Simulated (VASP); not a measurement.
All values below come from optB88-vdW, VASP's PBE PAW potentials (set 64) (plane waves; VASP).

A VASP calculation is set up with these files.

File POSCAR:
```
Pt3Ti
1
    3.9523819114     0.0000000000     0.0000000000
    0.0000000000     3.9523819114     0.0000000000
    0.0000000000     0.0000000000     3.9523819114
Ti Pt
1 3
Direct
  0.0000000000   0.0000000000   0.0000000000
  0.0000000000   0.5000000000   0.5000000000
  0.5000000000   0.0000000000   0.5000000000
  0.5000000000   0.5000000000   0.0000000000
```

KPOINTS:
```
k-points along high-symmetry lines
15
Line-mode
Reciprocal
  0.000000   0.000000   0.000000 ! GAMMA
  0.000000   0.500000   0.000000 ! X

  0.000000   0.500000   0.000000 ! X
  0.500000   0.500000   0.000000 ! M

  0.500000   0.500000   0.000000 ! M
  0.000000   0.000000   0.000000 ! GAMMA

  0.000000   0.000000   0.000000 ! GAMMA
  0.500000   0.500000   0.500000 ! R

  0.500000   0.500000   0.500000 ! R
  0.000000   0.500000   0.000000 ! X

  0.500000   0.500000   0.500000 ! R
  0.500000   0.500000   0.000000 ! M
```

INCAR:
```
AGGAC  =  0.0
ALGO  =  Normal
EDIFF  =  1E-7
ENCUT  =  520
GGA  =  BO
ICHARG  =  11
ISMEAR  =  0
LASPH  =  .TRUE.
LCHARG  =  .FALSE.
LMAXMIX  =  6
LORBIT  =  11
LREAL  =  .FALSE.
LUSE_VDW  =  .TRUE.
LWAVE  =  .FALSE.
NELM  =  100
PARAM1  =  0.1833333333
PARAM2  =  0.22
PREC  =  Accurate
SIGMA  =  0.05
SYSTEM  =  Pt3Ti
```

POTCAR, in this order: Ti_sv Pt (PBE.64 set). Program: vasp_std. Read from the step before: CHGCAR.

The resulting files:

File OSZICAR:
```
       N       E                     dE             d eps       ncg     rms          rms(c)
DAV:   1     0.383548563188E+03    0.38355E+03   -0.21778E+04  4500   0.183E+03
DAV:   2     0.141816220350E+02   -0.36937E+03   -0.36202E+03  4962   0.447E+02
DAV:   3    -0.154125689645E+02   -0.29594E+02   -0.28406E+02  7140   0.105E+02
DAV:   4    -0.164446850334E+02   -0.10321E+01   -0.98973E+00  5375   0.194E+01
DAV:   5    -0.164869329822E+02   -0.42248E-01   -0.41918E-01  6700   0.367E+00
DAV:   6    -0.164876127843E+02   -0.67980E-03   -0.67913E-03  5725   0.441E-01
DAV:   7    -0.164876327809E+02   -0.19997E-04   -0.19988E-04  6737   0.625E-02
DAV:   8    -0.164876332180E+02   -0.43717E-06   -0.43869E-06  5659   0.716E-03
DAV:   9    -0.164876332378E+02   -0.19805E-07   -0.18755E-07  4368   0.101E-03
   1 F= -.16487633E+02 E0= -.16482485E+02  d E =-.102966E-01
```

**OUTCAR**
```
 val. band max:       11.0035267631   @ k =   0.0357   0.0357   0.0000

 cond. band min:      11.0183960803   @ k =   0.4643   0.4643   0.4643



 k-point     1 :       0.0000    0.0000    0.0000
  band No.  band energies     occupation
      1     -47.1168      2.00000
      2     -23.4369      2.00000
      3     -23.4369      2.00000
      4     -23.4369      2.00000
      5       1.2983      2.00000
      6       4.0935      2.00000
      7       4.4042      2.00000
      8       4.4042      2.00000
      9       4.6966      2.00000
     10       4.6966      2.00000
     11       4.6966      2.00000
     12       7.5871      2.00000
     13       7.5871      2.00000
     14       7.5871      2.00000
     15       9.3980      2.00000
     16       9.3980      2.00000
     17      10.4780      2.00000
     18      11.0216      0.82684
     19      11.0216      0.82684
     20      11.0216      0.82681
     21      12.2763      0.00000
     22      12.2763      0.00000
     23      12.7465      0.00000
     24      12.7465      0.00000
     25      12.7578      0.00000

 k-point     2 :       0.0000    0.0357    0.0000
  band No.  band energies     occupation
      1     -47.1168      2.00000
      2     -23.4372      2.00000
      3     -23.4370      2.00000
      4     -23.4370      2.00000
      5       1.3147      2.00000
      6       4.1038      2.00000
      7       4.4100      2.00000
      8       4.4178      2.00000
      9       4.7026      2.00000
     10       4.7065      2.00000
     11       4.7065      2.00000
     12       7.5774      2.00000
     13       7.5921      2.00000
     14       7.5921      2.00000
     15       9.3844      2.00000
     16       9.4002      2.00000
     17      10.4638      2.00000
     18      10.9434      1.95381
     19      10.9434      1.95381
     20      11.0217      0.82514
     21      12.2355      0.00000
     22      12.2687      0.00000
     23      12.5590      0.00000
     24      12.5590      0.00000
...
```

The density is held fixed in this step, so its total energy and stress have no physical meaning. Unless said otherwise, spin-orbit coupling is left out, though it shifts the bands of the heavy elements here.

The compound is Pt3Ti in the L1_2 structure. It is a metal: the "val. band max" and "cond. band min" in the OUTCAR are only the sampled levels just below and above this run's Fermi level, not the edges of a gap. That Fermi level and the occupations come from filling the points of the band path alone, so they can differ from those of a regular mesh over the whole zone. It was relaxed first.
